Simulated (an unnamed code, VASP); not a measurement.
# Cross-check of HfS2 (1T-HfS2 monolayer) between VASP and the unnamed code

Wanted: the spread between two codes on one cell, functional and k mesh. Of the first pair: The structure shown is the start of the unnamed-code relaxation below; VASP solves that cell, so the two are compared at the walk's first step.

Main program and level: unnamed code; plane waves, with VASP 6.6.1 beside it; PBE with D3(BJ).

## (1) Starting point

The cell holds 3 atoms: 2 S and 1 Hf. Cell: a = 3.640 Å, b = 3.640 Å, c = 37.412 Å, α = 90.0°, β = 90.0°, γ = 120.0°. Vacuum lies along c.

## (2) the unnamed code: relaxation, PBE with D3(BJ)

The unnamed code runs on its default PAW (the set named soft_2) files.

The two programs are compared at the cell with which this relaxation starts, whose forces are those of its first step.

input.yaml reads:

```yaml
crystal:
  lattice:
    - [3.64, 0.0, 0.0]
    - [-1.82, 3.1523324698, 0.0]
    - [0.0, 0.0, 37.4121591923]
  atoms:
    - { symbol: S, position: [0.6666666667, 0.3333333333, 0.4570706521] }
    - { symbol: Hf, position: [0.0, 0.0, 0.5] }
    - { symbol: S, position: [0.3333333333, 0.6666666667, 0.5429293479] }
  periodic: [true, true, false]
kpoints:
  mp_grid: { grid: [12, 12, 1] }
hamiltonian:
  xc: pbe
  dispersion: d3bj
scf:
  occupations: { method: fermi_dirac, width: 0.05 }
  convergence: { dr2_threshold: 1.0e-09 }
relax:
  f_tol: 0.004
  max_steps: 90
  cell: {}
output:
  write_potential: true
  write_density: true
  volumetric_format: npy
```

Run with:

```bash
dft run input.yaml --threads 4 --pin off --max-ram 8192MiB --backend cpu --events-out ev --progress --plain --runs-dir out
```

Numbers of over 12 decimals in the logs are rounded to 6 here.

The program printed:

```text
Warning: relax.cell: scf.convergence.dr2_threshold = 1e-9 eV is looser than the 1.71859545474e-10 eV advised for a relaxation that steers and ends on the stress (1e-10 eV for each atom of the cell: 3, times the square of relax.cell.stress_2d_tol = 0.05 N/m over 13.2 Å (the atoms' height at the walk's start and 5 Å past either face), 3.784e-2 GPa, over a crystal's default 0.05). What an SCF threshold leaves in a stress goes as its square root, and in the free energy as the threshold itself, and one threshold admits the most on a small cell: [figures from the program's tests cut] Set scf.convergence.dr2_threshold to 1.71859545474e-10 eV or tighter. [rest of the remark cut]
Engine: dft, x86_64-unknown-linux-gnu
Pseudopotentials: kind: paw
Pseudopotential: S, paw, valence charge 6, recommended cutoff 420 eV (normal), S.paw
Pseudopotential: Hf, paw, valence charge 26, recommended cutoff 420 eV (normal), Hf.paw
Functional definition: PBE
  parameter kappa = 0.804
  parameter beta = 0.066725
  exchange = pbe_x(kappa = kappa, mu = beta*pi^2/3)
  correlation = pbe_c(beta = beta)
Crystal: 3 atoms, lattice volume = 429.285 Å³
Basis set: ecut = 420 eV, 8285 PW (Γ), exchange–correlation on 50×50×512 points (8 copies of the dense FFT grid, shifted against one another)
Bands: 23, of which v1, the nominal top of the filled ones, is band 19 counted from 1 (18 counted from 0)
Symmetry: 12 space group operations
Space group: P-3m1 (ITA 164), of the structure as read, at distance tolerance 7.5e-5 Å
k-points: 19 of 144
Non-local potential: S, projectors of the file, l = 0: 2, l = 1: 2, l = 2: 2
Non-local potential: Hf, projectors of the file, l = 0: 3, l = 1: 2, l = 2: 2, l = 3: 3
PAW form: soft (Blöchl's): semilocal exchange-correlation on the pseudo side does not see the compensation charge
PAW one-centre angular grid: S, 110 points (default); XC on 64 Gauss nodes
PAW one-centre angular grid: Hf, 590 points (default); XC on 64 Gauss nodes
Initial density: superposition of atomic densities (neutral atoms: chi_scale 0, normalization atom), corrected by the library's trained network
Initial wavefunctions: pseudopotential atomic-orbital guess
Functional: x = pbe(κ = 0.804, μ = 0.219515), c = pbe(β = 0.066725)
SCF iter   1: F=—  HF=-17530.590212 eV  |F-HF|=—  |Δ(HF+E_count)|=         —  Δρ=6.09e-4  dr2=3.20e-3  ethr=1.77e-3  ⟨swp⟩=12.8  Hψ=3061  notcnv=0
preconditioner: auto → Resta (q_TF=auto, 1.821 Å⁻¹)  ε∞=1.7  [insulator: Δε(μ)=0.826 eV  Ē_g=11.504 eV  σ=0.050 eV  W_gap=1.00  n_scr=20 (ndim 8)  ℏωp=9.8 eV  f_vac=0.816  D(μ)=0.00/eV (n_scr^D=0)  ε∞_Penn≈1.7  vacuum switching on, ρ_ref=9.6e-3 e/Å³]
SCF iter   2: F=—  HF=-17530.592023 eV  |F-HF|=—  |Δ(HF+E_count)|=   1.81e-3  Δρ=4.07e-4  dr2=9.61e-4  ethr=8.43e-6  ⟨swp⟩=3.6  Hψ=1393  notcnv=0
SCF iter   3: F=—  HF=-17530.592334 eV  |F-HF|=—  |Δ(HF+E_count)|=   3.11e-4  Δρ=2.01e-4  dr2=3.98e-4  ethr=2.53e-6  ⟨swp⟩=3.5  Hψ=838  notcnv=0
SCF iter   4: F=—  HF=-17530.592561 eV  |F-HF|=—  |Δ(HF+E_count)|=   2.27e-4  Δρ=6.67e-5  dr2=1.58e-5  ethr=1.05e-6  ⟨swp⟩=2.8  Hψ=705  notcnv=0
SCF iter   5: F=—  HF=-17530.592756 eV  |F-HF|=—  |Δ(HF+E_count)|=   1.94e-4  Δρ=1.44e-5  dr2=8.38e-7  ethr=4.16e-8  ⟨swp⟩=3.5  Hψ=1037  notcnv=0
SCF iter   6: F=—  HF=-17530.592846 eV  |F-HF|=—  |Δ(HF+E_count)|=   9.05e-5  Δρ=3.78e-6  dr2=5.25e-8  ethr=2.21e-9  ⟨swp⟩=3.1  Hψ=904  notcnv=0
SCF iter   7: F=—  HF=-17530.592846 eV  |F-HF|=—  |Δ(HF+E_count)|=   1.26e-7  Δρ=8.91e-7  dr2=2.87e-9  ethr=1.38e-10  ⟨swp⟩=3.1  Hψ=1062  notcnv=0
SCF iter   8: F=—  HF=-17530.592846 eV  |F-HF|=—  |Δ(HF+E_count)|=   1.67e-8  Δρ=5.51e-7  dr2=1.05e-9  ethr=2.63e-12  ⟨swp⟩=12.1  Hψ=3877  notcnv=0
SCF iter   9: F=-17530.592846 eV  HF=-17530.592846 eV  |F-HF|=2.18e-10  |Δ(HF+E_count)|=   6.23e-9  Δρ=9.68e-8  dr2=3.30e-11  ethr=2.63e-12  ⟨swp⟩=9.8  Hψ=2909  notcnv=0
SCF 1 converged in 9 iterations: F = -17530.592846 eV  dr2 = 3.30e-11
  greatest PAW one-centre occupation: 0.999 electrons in one spin orbital (limit 2), on the Hf atom at site 1 (counted from 0), in its partial waves of l = 0
relax step   1: F+E_penalty+E_count = -17530.59284614 eV  Δ(F+E_penalty+E_count) = +0.000e0 eV  max|allowed force component| = 1.748e0 eV/Å  Δτ_max = 0.0000 Å  P = -3.972 N/m  Ω = 429.285 Å³  fix = [c, alpha, beta]  reactions: c +0.000 N/m  (9 SCF iters, accepted)
[...]
relax step   4: F+E_penalty+E_count = -17530.88464467 eV  Δ(F+E_penalty+E_count) = -5.150e-4 eV  max|allowed force component| = 2.379e-3 eV/Å  Δτ_max = 0.0008 Å  P = -0.080 N/m  Ω = 424.687 Å³  energy of the carried Pulay correction = +9.006e-5 eV  fix = [c, alpha, beta]  reactions: c -0.000 N/m  (7 SCF iters, accepted)
[...]
relax step   5: F+E_penalty+E_count = -17530.88469780 eV  Δ(F+E_penalty+E_count) = -5.312e-5 eV  max|allowed force component| = 9.885e-4 eV/Å  Δτ_max = 0.0009 Å  P = -0.000 N/m  Ω = 424.058 Å³  energy of the carried Pulay correction = +1.025e-4 eV  fix = [c, alpha, beta]  reactions: c -0.000 N/m  (6 SCF iters, accepted)
[...]
relax step   6: F+E_penalty+E_count = -17530.88458685 eV  Δ(F+E_penalty+E_count) = +1.109e-4 eV  max|allowed force component| = 1.045e-3 eV/Å  Δτ_max = 0.0000 Å  P = +0.001 N/m  Ω = 424.058 Å³  fix = [c, alpha, beta]  reactions: c +0.000 N/m  stress off target by 1.28e-3 N/m on what of the cell is left free  SCF on the basis re-selected at this cell (its energy is not comparable with the rows above)  (5 SCF iters)
basis re-selected at this cell: Δ(F+E_penalty+E_count) = +1.109e-4 eV, ΔP = +0.001 N/m vs the last step (what re-selecting the basis moved, of the pressure what is left beyond the Pulay correction that the steps carried, after the strain that the cell walked since its last selection, with what the two solves' SCF thresholds leave and, on support functions, any second-order correction that the steps lacked; it is no m [...]
WARN: The output density's exchange-correlation potential varies sharply where the density is thin. Do not read a vacuum level from v_tot or v_xc, or from such a field of the output density. On a cell that repeats whose density bears no net charge and no dipole along the vacuum's axis use v_es (v_loc + v_h of the components); under efield.dipole_correction with no amplitude use v_es + v_field, which holds any externa [...]
SCF converged after 5 iterations
Free energy (F): -17530.884587 eV
Harris-Foulkes:  -17530.884587 eV  (|F-HF|=5.42e-10)
Internal energy: -17530.884586 eV  (E = F + TS)
E sigma→0 (E₀):  -17530.884587 eV
Entropy (-TS):   -0.000000 eV (-0.000 meV/atom)
Fermi energy:    -5.755708 eV
--- Per-component energies (eV) ---
  E_band       = -789.522792
  E_kinetic    = 634.100735
  E_local      = -101476.021607  (includes V_loc(G=0)·N_el)
  E_nonlocal   = -1186.862200
  E_hartree    = 50132.332896
  E_xc         = -493.947972
  E_vxc        = -440.554869  (∫ρ·V_xc dr)
  E_paw        = -8127.416212  (= ΣΔE_a)
  E_vpaw       = 1415.148938  (= ΣTr[D̂ρ^β])
  E_aug_tail   = 0.000002  (compensation charges beyond the density's cutoff)
  E_ewald      = 42987.615063
  E_disp       = -0.685292  (pairwise vdW)
  E_smearing   = -0.000000  (= −TS)
  E_closure    = -0.000000  (closes the sum)
  Σ components = -17530.884587   (vs F -17530.884587, Δ=0.00e0)
--- Forces (eV/Å), atoms counted from 1 ---
  atom   1  S      0.00000000    -0.00000000    -0.00104461
  atom   2  Hf     0.00000000    -0.00000000     0.00000000
  atom   3  S      0.00000000     0.00000000     0.00104461
  max |Σ_I F_I| component: 2.17e-19 eV/Å
--- 2D stress c σ (N/m, compression-positive) ---
        0.001276      -0.000000      -0.000000
       -0.000000       0.001276      -0.000000
       -0.000000      -0.000000       0.000000
  P = ½ c Tr σ = 0.0013 N/m
--- Band table (eV; the first three rows and the last of 19) ---
  k-point 0: bands = [... 15 lower, -8.9555, -7.2646, -6.3363, -6.3363, -4.2792, -4.2792, -3.5751, -1.0284]
  k-point 1: bands = [... 15 lower, -8.9131, -7.0920, -6.8523, -6.5393, -4.2556, -4.0247, -3.4172, -1.1009]
  k-point 2: bands = [... 15 lower, -8.8102, -7.8613, -6.9239, -6.8613, -4.4230, -3.5027, -3.0509, -1.4551]
  k-point 18: bands = [... 15 lower, -9.8013, -8.2388, -8.2388, -8.1573, -3.5145, -2.7231, -2.7231, -0.3979]
  the weakly bound empty levels are not read free of the cell's end (no_gap_told)
--- Relaxed structure (5 steps of the walk, 5 accepted, 1 SCFs on fresh bases) ---
  F+E_penalty+E_count = -17530.88458685 eV   max|allowed force component| = 1.045e-3 eV/Å   (the final SCF, on the basis selected at the relaxed cell)
  cell:  # Å, volume = 424.0583 Å³
    - [3.617771, 0.0, 0]
    - [-1.808886, 3.133082, 0]
    - [0, 0, 37.4121591923]
  atoms:
    - { symbol: S, position: [0.666667, 0.333333, 0.461094] }
    - { symbol: Hf, position: [0, 0, 0.5] }
    - { symbol: S, position: [0.333333, 0.666667, 0.538906] }
```

Run time: 54 s. Hardware: 4 threads of AMD EPYC (Zen 3), shared host; peak memory 0.82 GiB.

## (3) VASP: single point, PBE with D3(BJ), start cell, pair 1

The same cell, functional, mesh and smearing now go to VASP, with its own data sets.

Lines of VASP's logs that name or quote its potential files are left out.

INCAR reads:

```
SYSTEM = HfS2
PREC = Accurate
ENCUT = 400
EDIFF = 1E-06
NELM = 120
ISMEAR = -1
SIGMA = 0.05
LREAL = .FALSE.
ALGO = Normal
GGA = PE
IVDW = 12
NBANDS = 17
LASPH = .TRUE.
LORBIT = 11
LWAVE = .FALSE.
LCHARG = .FALSE.
ISIF = 2
LDIPOL = .TRUE.
IDIPOL = 3
DIPOL = 0.5 0.5 0.5
LVHAR = .TRUE.
GGA_COMPAT = .FALSE.
EFERMI = MIDGAP
NELMDL = -8
```

POSCAR reads:

```
HfS2
1.0
    3.6400000000      0.0000000000      0.0000000000
   -1.8200000000      3.1523320000      0.0000000000
    0.0000000000      0.0000000000     37.4121590000
S Hf
2 1
Direct
    0.6666666138      0.3333332276      0.4570706545
    0.3333333862      0.6666667724      0.5429293455
    0.0000000000      0.0000000000      0.5000000134
```

KPOINTS reads:

```
Automatic mesh
0
Gamma
12 12 1
0 0 0
```

The projector-augmented-wave data sets are S and Hf_pv (PBE family, release 64).

Run with:

```bash
mpirun -np 1 vasp_std
```

The program printed:

```text
[banner, memory and clock lines left out]
running    1 mpi-ranks, on    1 nodes
 distrk:  each k-point on    1 cores,    1 groups
 distr:  one band on    1 cores,    1 groups

 POSCAR found type information on POSCAR S Hf
 POSCAR found :  2 types and       3 ions
 LDA part: xc-table for (Slater+PW92), standard interpolation
 POSCAR, INCAR and KPOINTS ok, starting setup
 FFT: planning ... GRIDC
 FFT: planning ... GRID_SOFT
 FFT: planning ... GRID
 WAVECAR not read
 entering main loop
       N       E                     dE             d eps       ncg     rms          rms(c)
DAV:   1     0.101647659251E+03    0.10165E+03   -0.79444E+03   830   0.714E+02
DAV:   2    -0.951670529284E+01   -0.11116E+03   -0.10678E+03   908   0.146E+02
DAV:   3    -0.244450758523E+02   -0.14928E+02   -0.14848E+02   895   0.552E+01
DAV:   4    -0.246881507324E+02   -0.24307E+00   -0.24221E+00   956   0.891E+00
DAV:   5    -0.246938396137E+02   -0.56889E-02   -0.56818E-02   924   0.131E+00
DAV:   6    -0.246940760202E+02   -0.23641E-03   -0.23616E-03   955   0.264E-01
DAV:   7    -0.246940879962E+02   -0.11976E-04   -0.11973E-04   956   0.567E-02
DAV:   8    -0.246940886051E+02   -0.60886E-06   -0.60865E-06   915   0.122E-02    0.408E+01
DAV:   9    -0.227436212531E+02    0.19505E+01   -0.61003E+00   775   0.113E+01    0.333E+01
DAV:  10    -0.227810026027E+02   -0.37381E-01   -0.25586E+00   838   0.928E+00    0.117E+01
DAV:  11    -0.226398381750E+02    0.14116E+00   -0.49206E-01   809   0.423E+00    0.252E+00
DAV:  12    -0.226361530600E+02    0.36851E-02   -0.66880E-02   891   0.142E+00    0.345E-01
DAV:  13    -0.226361491155E+02    0.39446E-05   -0.40934E-03   861   0.381E-01    0.256E-01
DAV:  14    -0.226359348502E+02    0.21427E-03   -0.24916E-04   963   0.917E-02    0.361E-01
[...]
DAV:  19    -0.226362028840E+02   -0.87967E-04   -0.14182E-05   795   0.126E-02    0.810E-03
DAV:  20    -0.226362384177E+02   -0.35534E-04   -0.95032E-07   782   0.367E-03    0.417E-03
DAV:  21    -0.226362730545E+02   -0.34637E-04   -0.62613E-07   726   0.299E-03    0.327E-03
DAV:  22    -0.226362906709E+02   -0.17616E-04   -0.23299E-07   675   0.156E-03    0.925E-04
DAV:  23    -0.226363014115E+02   -0.10741E-04   -0.27206E-07   652   0.135E-03    0.850E-04
DAV:  24    -0.226363058037E+02   -0.43923E-05   -0.88500E-08   646   0.913E-04    0.214E-04
DAV:  25    -0.226363087360E+02   -0.29323E-05   -0.89544E-08   665   0.713E-04    0.335E-04
DAV:  26    -0.226363090701E+02   -0.33403E-06   -0.34116E-09   655   0.219E-04
   1 F= -.23290213E+02 E0= -.23290207E+02  d E =-.105277E-04
```

Hardware: 1 MPI rank of AMD EPYC 7R43 (Zen 3), shared host.

Parts of OUTCAR (step 3):

```text
ion  position               nearest neighbor table
   1  0.667  0.333  0.457-   3 2.65   3 2.65   3 2.65
   2  0.333  0.667  0.543-   3 2.64   3 2.64   3 2.64
   3  0.000  0.000  0.500-   2 2.64   2 2.64   2 2.64   1 2.65   1 2.65   1 2.65

  LATTYP: Found a hexagonal cell.
 ALAT       =     3.6400000000
 C/A-ratio  =    10.2780656593

 Subroutine GETGRP returns: Found 12 space group operations
 (whereof 12 operations were pure point group operations)

The static configuration has the point symmetry D_3d.

 Found     19 irreducible k-points:

   k-points           NKPTS =     19   k-points in BZ     NKDIM =     19   number of bands    NBANDS=     17

   dimension x,y,z NGX =    24 NGY =   24 NGZ =  250
   dimension x,y,z NGXF=    48 NGYF=   48 NGZF=  500

   ENCUT  =  400.0 eV  29.40 Ry    5.42 a.u.   5.94  5.94 61.01*2*pi/ulx,y,z

   NELECT =      22.0000    total number of electrons

 k-points in reciprocal lattice and weights: Automatic mesh
   0.00000000  0.00000000  0.00000000       0.007
   0.08333333 -0.00000000  0.00000000       0.042
   0.16666667 -0.00000000  0.00000000       0.042
   0.25000000  0.00000000  0.00000000       0.042
   0.33333333  0.00000000  0.00000000       0.042
   0.41666667  0.00000000  0.00000000       0.042
   0.50000000  0.00000000  0.00000000       0.021
   0.08333333  0.08333333  0.00000000       0.042
   0.16666667  0.08333333  0.00000000       0.083
[...]
0.33333333  0.25000000  0.00000000       0.083
   0.33333333  0.33333333  0.00000000       0.014

 dipolmoment           0.000000      0.000000     -0.000004 electrons x Angstroem

 average (electrostatic) potential at core
       1 -95.2576       2 -95.2576       3 -47.7442

 E-fermi :  -4.3514

 k-point     1 :       0.0000    0.0000    0.0000
  band No.  band energies     occupation
    ...
      7      -6.8304      2.00000
      8      -6.8304      2.00000
      9      -5.9228      2.00000
     10      -4.7486      1.99929
     11      -4.7486      1.99929
     12      -2.7692      0.00000
     13      -2.7692      0.00000
     14      -2.5840      0.00000
     15       0.0575      0.00000
     16       0.0886      0.00000
    ...

 k-point     2 :       0.0833   -0.0000    0.0000
  band No.  band energies     occupation
    ...
      7      -7.0828      2.00000
      8      -6.8015      2.00000
      9      -5.7356      2.00000
     10      -5.2412      2.00000
     11      -4.9220      1.99998
     12      -2.8159      0.00000
     13      -2.5630      0.00000
     14      -2.4051      0.00000
     15      -0.1768      0.00000
     16       0.0854      0.00000
    ...

 k-point     3 :       0.1667   -0.0000    0.0000
  band No.  band energies     occupation
    ...
      7      -7.4860      2.00000
      8      -6.7392      2.00000
      9      -6.2043      2.00000
     10      -5.5580      2.00000
     11      -5.2573      2.00000
     12      -3.0638      0.00000
     13      -2.1321      0.00000
     14      -2.0377      0.00000
     15      -0.3973      0.00000
     16       0.1223      0.00000
    ...

 Edisp (eV)   -0.65390

  Total      -3.08908    -3.08908    -5.84059    -0.00000     0.00000    -0.00000
  in kB     -11.52905   -11.52905   -21.79823    -0.00000     0.00000    -0.00000
  external pressure =      -14.95 kB  Pullay stress =        0.00 kB

  energy-cutoff  :      400.00
  volume of cell :      429.29
      direct lattice vectors                 reciprocal lattice vectors
     3.640000000  0.000000000  0.000000000     0.274725275  0.158612735  0.000000000
    -1.820000000  3.152332000  0.000000000     0.000000000  0.317225470  0.000000000
     0.000000000  0.000000000 37.412159000     0.000000000  0.000000000  0.026729278

 POSITION                                       TOTAL-FORCE (eV/Angst)
 -----------------------------------------------------------------------------------
      1.82000      1.05078     17.10000         0.000000     -0.000000      1.811203
      0.00000      2.10155     20.31216        -0.000000      0.000000     -1.811203
      0.00000      0.00000     18.70608        -0.000000      0.000000      0.000000
 -----------------------------------------------------------------------------------
    total drift:                                0.000000      0.000000     -0.000416

  FREE ENERGIE OF THE ION-ELECTRON SYSTEM (eV)
  ---------------------------------------------------
  free  energy   TOTEN  =       -23.2902125675 eV

  energy  without entropy=      -23.2902020399  energy(sigma->0) =      -23.29020730

 vacuum level on the upper side and lower side of the slab         1.509         1.509

 total charge
# of ion       s       p       d       tot
------------------------------------------
    1        1.347   2.360   0.000   3.707
    2        1.347   2.360   0.000   3.707
    3        0.294   6.439   1.314   8.048
--------------------------------------------------
tot          2.989  11.159   1.314  15.462

[... 3 further parts left out ...]
```

(Continued in part 2 of 2.)

[Lines on the potential files, build, host, timing and source positions are cut from VASP's logs without a mark.]

[Logs are printed without paths, hosts, clocks, repeated set-up lines and the standing remarks that a program may print on its own settings, such as how far it seeks lower states.]

[Hosts, paths, dates, database ids (printed as entryN), source tags and the programs' standing remarks are cut or masked in the printed files.]

[VASP runs that did not converge can be left out without a line of their own.]
